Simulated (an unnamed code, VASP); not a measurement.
# W: VASP beside the unnamed code, part 2 of 2

Aim: how closely do two programs agree when they are given the same cell, functional and k mesh? The cell is taken from a series of runs on this material, whose earlier steps may have relaxed, scaled, displaced or heated it; both programs get it as it stands.

VASP 6.6.1 and the unnamed code.

So far. Step 4 (Side by side): The forces differ by 76 meV/Å r.m.s., which is 8.2 % of the r.m.s. force of 0.925 eV/Å (both taken over all components). Where the cell holds vacuum, a pressure given here is an average over it and none of the material.

### 7. VASP: single point, PBEsol, pair 2

Level of this step: PBEsol; plane waves and PAW (W) (VASP).

The same cell, functional, mesh and smearing now go to VASP, with its own data sets.

Input file INCAR:

```
SYSTEM = W
PREC = Accurate
ENCUT = 520
EDIFF = 1E-06
NELM = 120
ISMEAR = 1
SIGMA = 0.2
LREAL = .FALSE.
ALGO = Normal
GGA = PS
NBANDS = 40
LASPH = .TRUE.
LORBIT = 11
LWAVE = .FALSE.
LCHARG = .FALSE.
ISIF = 2
LDIPOL = .TRUE.
IDIPOL = 3
DIPOL = 0.5 0.5 0.735
LVHAR = .TRUE.
GGA_COMPAT = .FALSE.
NELMDL = -8
KPAR = 2
```

Input file POSCAR:

```
W
1.0
   -3.0799851754     -3.0799851754      0.0000000000
   -3.0799851754      3.0799851754      0.0000000000
    0.0000000000      0.0000000000    -36.4599902000
W
10
Direct
    0.0000000000      0.0000000000      0.8200805945
    0.5000000000      0.5000000000      0.8200805945
    0.0000000000      0.5000000000      0.7793861571
    0.5000000000      0.0000000000      0.7793861571
    0.5000000000      0.5000000000      0.7349149041
    0.0000000000      0.0000000000      0.7349149041
    0.0000000000      0.5000000000      0.6904436511
    0.5000000000      0.0000000000      0.6904436511
    0.0000000000      0.0000000000      0.6497492137
    0.5000000000      0.5000000000      0.6497492137
```

Input file KPOINTS:

```
Automatic mesh
0
Gamma
8 8 1
0 0 0
```

PAW data sets: W (PBE family, release 64).

The run is started by

```
$ mpirun -np 2 vasp_std
```

Numbers of over 12 decimals in the logs are rounded to 6 here.

The log of the run:

```text
[banner, memory and clock lines left out]
running    2 mpi-ranks, on    1 nodes
[...]
[... a notice as in an earlier step ...]

 LDA part: xc-table for (Slater+PW92), standard interpolation
 POSCAR, INCAR and KPOINTS ok, starting setup
[...]
entering main loop
       N       E                     dE             d eps       ncg     rms          rms(c)
DAV:   1     0.368130401075E+03    0.36813E+03   -0.19794E+04  1200   0.111E+03
DAV:   2    -0.750520049610E+02   -0.44318E+03   -0.41927E+03  1800   0.222E+02
DAV:   3    -0.134531792561E+03   -0.59480E+02   -0.57304E+02  1456   0.873E+01
DAV:   4    -0.138247387102E+03   -0.37156E+01   -0.36021E+01  1840   0.209E+01
[...]
DAV:  30    -0.128079769969E+03   -0.35453E-05   -0.16854E-06  1056   0.505E-03    0.260E-03
DAV:  31    -0.128079771680E+03   -0.17116E-05   -0.41534E-07   856   0.311E-03    0.242E-03
DAV:  32    -0.128079771996E+03   -0.31555E-06   -0.14861E-07   864   0.158E-03
   1 F= -.12807977E+03 E0= -.12807241E+03  d E =-.220992E-01
```

Parts of OUTCAR (step 7):

```text
  Total       -2.9103346     -2.9103346     -2.9943959      0.0000000      0.0000000      0.0000000
  in kB       -6.7407731     -6.7407731     -6.9354719      0.0000000      0.0000000      0.0000000
  external PRESSURE =      -6.8056727 kB  Pullay stress =       0.0000000 kB

 POSITION                                       TOTAL-FORCE (eV/Angst)
 -----------------------------------------------------------------------------------
      0.00000      0.00000    -29.90013         0.000000     -0.000000      0.309482
     -3.07999      0.00000    -29.90013         0.000000      0.000000      0.309482
     -1.53999      1.53999    -28.41641         0.000000      0.000000     -0.140607
     -1.53999     -1.53999    -28.41641        -0.000000     -0.000000     -0.140607
     -3.07999      0.00000    -26.79499         0.000000      0.000000      0.000000
      0.00000      0.00000    -26.79499        -0.000000     -0.000000      0.000000
     -1.53999      1.53999    -25.17357        -0.000000     -0.000000      0.140607
     -1.53999     -1.53999    -25.17357         0.000000      0.000000      0.140607
      0.00000      0.00000    -23.68985         0.000000      0.000000     -0.309482
     -3.07999      0.00000    -23.68985        -0.000000      0.000000     -0.309482
 -----------------------------------------------------------------------------------
    total drift:                               -0.000000      0.000000      0.000091

  FREE ENERGIE OF THE ION-ELECTRON SYSTEM (eV)
  ---------------------------------------------------
  free  energy   TOTEN  =      -128.0797719958 eV

  energy  without entropy=     -128.0576728262  energy(sigma->0) =     -128.07240561

[... 3 further parts left out ...]
[key lines of the parts left out:]
E-fermi :  -1.5485
```

The run ends at a pressure of -0.68 GPa, with forces up to 0.31 eV/Å.

### 8. Side by side

What differs besides the data sets and the points named for the pairs above, as far as they apply: the data sets hold 140 valence electrons in the unnamed code (on its PAW soft_1 files) and 60 in VASP. Total energies have different zeros and are not compared.

Forces (eV/Å; atoms numbered as in POSCAR):

```tsv
atom	unnamed code x, y, z	VASP x, y, z
W1	0.000, 0.000, 0.034	0.000, 0.000, 0.309
W2	0.000, 0.000, 0.034	0.000, 0.000, 0.309
W3	0.000, 0.000, -0.040	0.000, 0.000, -0.141
W4	0.000, 0.000, -0.040	0.000, 0.000, -0.141
W5	0.000, 0.000, 0.000	0.000, 0.000, 0.000
W6	0.000, 0.000, 0.000	0.000, 0.000, 0.000
W7	0.000, 0.000, 0.040	0.000, 0.000, 0.141
W8	0.000, 0.000, 0.040	0.000, 0.000, 0.141
W9	0.000, 0.000, -0.034	0.000, 0.000, -0.309
W10	0.000, 0.000, -0.034	0.000, 0.000, -0.309
```

The forces differ by 107 meV/Å r.m.s., where the r.m.s. force is 0.019 eV/Å in the unnamed code and 0.124 eV/Å in VASP: the atoms lie near their places of rest in the unnamed code, so a percentage would say little (all taken over all components). Where the cell holds vacuum, a pressure given here is an average over it and none of the material.

### 9. The unnamed code: single point, PBEsol, pair 3

A single point takes one fixed geometry, so differences don't come from the geometry; what else differs is listed under the comparison.

The cell is taken from a series of runs on this material, whose earlier steps may have relaxed, scaled, displaced or heated it; both programs get it as it stands.

Input file input.yaml:

```yaml
crystal:
  lattice:
    - [-3.0799851754, -3.0799851754, 0.0]
    - [-3.0799851754, 3.0799851754, 0.0]
    - [0.0, 0.0, -36.4599902]
  atoms:
    - { symbol: W, position: [1.0064935377, -0.0064935377, 0.8200805945] }
    - { symbol: W, position: [0.4935064623, 0.5064935377, 0.8200805945] }
    - { symbol: W, position: [-0.0005779452, 0.4994220548, 0.7793861571] }
    - { symbol: W, position: [0.5005779452, 0.0005779452, 0.7793861571] }
    - { symbol: W, position: [0.5, 0.5, 0.7349149041] }
    - { symbol: W, position: [0.0, 0.0, 0.7349149041] }
    - { symbol: W, position: [0.0005779452, 0.5005779452, 0.6904436511] }
    - { symbol: W, position: [0.4994220548, -0.0005779452, 0.6904436511] }
    - { symbol: W, position: [0.9935064623, 0.0064935377, 0.6497492137] }
    - { symbol: W, position: [0.5064935377, 0.4935064623, 0.6497492137] }
  periodic: [true, true, false]
kpoints:
  mp_grid: { grid: [8, 8, 1] }
hamiltonian:
  xc: pbesol
  pseudopotentials: { kind: paw, paw: { folder: soft_1 }, xc_functional: pbe }
scf:
  occupations: { method: methfessel_paxton, width: 0.2 }
output:
  forces: true
  stress: true
  eigenvalues: true
```

The run is started by

```
$ dft run input.yaml --threads 8 --pin off --max-ram 16384MiB --backend cpu --events-out ev --progress --plain --runs-dir out
```

The log of the run:

```text
[...]
Crystal: 10 atoms, lattice volume = 691.741 Å³
Basis set: ecut = 420 eV, 13513 PW (Γ), exchange–correlation on 60×60×500 points (8 copies of the dense FFT grid, shifted against one another)
Bands: 84, of which v1, the nominal top of the filled ones, is band 70 counted from 1 (69 counted from 0)
Symmetry: 8 space group operations
[...]
k-points: 21 of 64
[...]
k-point 1: bands = [... 66 lower, -4.7223, -4.6405, -4.5865, -4.3097, -3.7829, -3.4524, -3.1584, -2.9490, ... 10 higher]
  k-point 2: bands = [... 66 lower, -4.8545, -4.6722, -4.4921, -4.0134, -3.8704, -3.6550, -3.5882, -3.5707, ... 10 higher]
  k-point 20: bands = [... 66 lower, -4.3862, -4.3805, -4.3652, -4.3552, -4.3066, -4.2851, -3.4564, -3.4390, ... 10 higher]
  ° read free of the cell's end (the report's vacuum.weakly_bound_levels)
[key lines of the parts left out:]
SCF converged after 11 iterations
Free energy (F): -102565.085758 eV
Fermi energy:    -4.319504 eV
P = ½ c Tr σ = 0.3021 N/m
```

It took 14 s on 8 threads of Arm Neoverse V1, shared host; peak memory 2.8 GiB.

### 10. VASP: single point, PBEsol, pair 3

The same cell, functional, mesh and smearing now go to VASP, with its own data sets.

INCAR is that of step 7.

Input file POSCAR:

```
W
1.0
   -3.0799851754     -3.0799851754      0.0000000000
   -3.0799851754      3.0799851754      0.0000000000
    0.0000000000      0.0000000000    -36.4599902000
W
10
Direct
    0.0064935377      0.9935064623      0.8200805945
    0.4935064623      0.5064935377      0.8200805945
    0.9994220548      0.4994220548      0.7793861571
    0.5005779452      0.0005779452      0.7793861571
    0.5000000000      0.5000000000      0.7349149041
    0.0000000000      0.0000000000      0.7349149041
    0.0005779452      0.5005779452      0.6904436511
    0.4994220548      0.9994220548      0.6904436511
    0.9935064623      0.0064935377      0.6497492137
    0.5064935377      0.4935064623      0.6497492137
```

KPOINTS is that of step 7.

The run is started by

```
$ mpirun -np 2 vasp_std
```

The log of the run:

```text
[... set-up lines as in an earlier step ...]
 entering main loop
       N       E                     dE             d eps       ncg     rms          rms(c)
DAV:   1     0.366796700464E+03    0.36680E+03   -0.19894E+04  1680   0.111E+03
DAV:   2    -0.762760928229E+02   -0.44307E+03   -0.41958E+03  2528   0.223E+02
DAV:   3    -0.134681260560E+03   -0.58405E+02   -0.56358E+02  2024   0.868E+01
DAV:   4    -0.138299004875E+03   -0.36177E+01   -0.35111E+01  2608   0.205E+01
[...]
DAV:  30    -0.128104989307E+03   -0.17066E-05   -0.29395E-07  1272   0.278E-03    0.264E-03
DAV:  31    -0.128104993372E+03   -0.40645E-05   -0.38747E-07  1312   0.241E-03    0.272E-03
DAV:  32    -0.128104994151E+03   -0.77912E-06   -0.15142E-07  1248   0.195E-03
   1 F= -.12810499E+03 E0= -.12809795E+03  d E =-.211258E-01
```

Hardware: 2 MPI ranks of AMD EPYC 7R43 (Zen 3), shared host.

From OUTCAR (step 10):

```text
  Total       -2.8801458     -2.6855995     -2.9410496      0.0000000     -0.0000000      0.0000000
  in kB       -6.6708514     -6.2202529     -6.8119138      0.0000000     -0.0000000      0.0000000
  external PRESSURE =      -6.5676727 kB  Pullay stress =       0.0000000 kB

 POSITION                                       TOTAL-FORCE (eV/Angst)
 -----------------------------------------------------------------------------------
     -3.07999      3.03999    -29.90013         0.000000     -0.304481      0.291035
     -3.07999      0.04000    -29.90013         0.000000      0.304481      0.291035
     -4.61642     -1.53999    -28.41641         0.002799      0.000000     -0.113642
     -1.54355     -1.53999    -28.41641        -0.002799      0.000000     -0.113642
     -3.07999      0.00000    -26.79499         0.000000      0.000000      0.000000
      0.00000      0.00000    -26.79499         0.000000      0.000000      0.000000
     -1.54355      1.53999    -25.17357        -0.002799      0.000000      0.113642
     -4.61642      1.53999    -25.17357         0.002799      0.000000      0.113642
     -3.07999     -3.03999    -23.68985         0.000000      0.304481     -0.291035
     -3.07999     -0.04000    -23.68985         0.000000     -0.304481     -0.291035
 -----------------------------------------------------------------------------------
    total drift:                               -0.000000      0.000000      0.000110

  FREE ENERGIE OF THE ION-ELECTRON SYSTEM (eV)
  ---------------------------------------------------
  free  energy   TOTEN  =      -128.1049941507 eV

  energy  without entropy=     -128.0838683525  energy(sigma->0) =     -128.09795222

[... 1 part as in an earlier step ...]

[... 2 further parts left out ...]
[key lines of the parts left out:]
E-fermi :  -1.5535
```

The run ends at a pressure of -0.66 GPa, with forces up to 0.42 eV/Å.

### 11. Differences

What differs besides the data sets and the points named for the pairs above, as far as they apply: the data sets hold 140 valence electrons in the unnamed code (on its PAW soft_1 files) and 60 in VASP. Total energies have different zeros and are not compared.

Forces (eV/Å; atoms numbered as in POSCAR):

```tsv
atom	unnamed code x, y, z	VASP x, y, z
W1	0.000, -0.266, 0.014	0.000, -0.304, 0.291
W2	0.000, 0.266, 0.014	0.000, 0.304, 0.291
W3	0.040, 0.000, -0.012	0.003, 0.000, -0.114
W4	-0.040, 0.000, -0.012	-0.003, 0.000, -0.114
W5	0.000, 0.000, 0.000	0.000, 0.000, 0.000
W6	0.000, 0.000, 0.000	0.000, 0.000, 0.000
W7	-0.040, 0.000, 0.012	-0.003, 0.000, 0.114
W8	0.040, 0.000, 0.012	0.003, 0.000, 0.114
W9	0.000, 0.266, -0.014	0.000, 0.304, -0.291
W10	0.000, -0.266, -0.014	0.000, -0.304, -0.291
```

The forces differ by 110 meV/Å r.m.s., which is 68.8 % of the r.m.s. force of 0.159 eV/Å (both taken over all components). Where the cell holds vacuum, a pressure given here is an average over it and none of the material.

### 12. Results

| Item | Value |
| --- | --- |
| r.m.s. force difference (single point, PBEsol, pair 1) | 8.2 % of the r.m.s. force |
| r.m.s. force difference (single point, PBEsol, pair 2) | 107 meV/Å |
| r.m.s. force difference (single point, PBEsol, pair 3) | 110 meV/Å |

In words: The r.m.s. force difference is 110 meV/Å (single point, PBEsol, pair 3), beyond the 12 meV/Å picked in this series as the mark of a large difference. The data sets hold unlike numbers of valence electrons (70 in the unnamed code and 30 in VASP and 140 in the unnamed code and 60 in VASP), so part of the differences may come from the potentials. Single point, PBEsol, pair 1, VASP with the data sets W_sv and a cutoff of 400 eV: r.m.s. force difference goes from 76 to 12 meV/Å. What causes the difference of the single point, PBEsol, pair 2 pair stays open here. What causes the difference of the single point, PBEsol, pair 3 pair stays open here. 2 further pairs of this series are not shown here. Such differences can come from data sets, numerical settings and the points named under the comparisons, not from the functional's error against experiment.

[Lines on the potential files, build, host, timing and source positions are cut from VASP's logs without a mark.]

[Logs are printed without paths, hosts, clocks, repeated set-up lines and the standing remarks that a program may print on its own settings, such as how far it seeks lower states.]

[Hosts, paths, dates, database ids (printed as entryN), source tags and the programs' standing remarks are cut or masked in the printed files.]

[VASP runs that did not converge can be left out without a line of their own.]
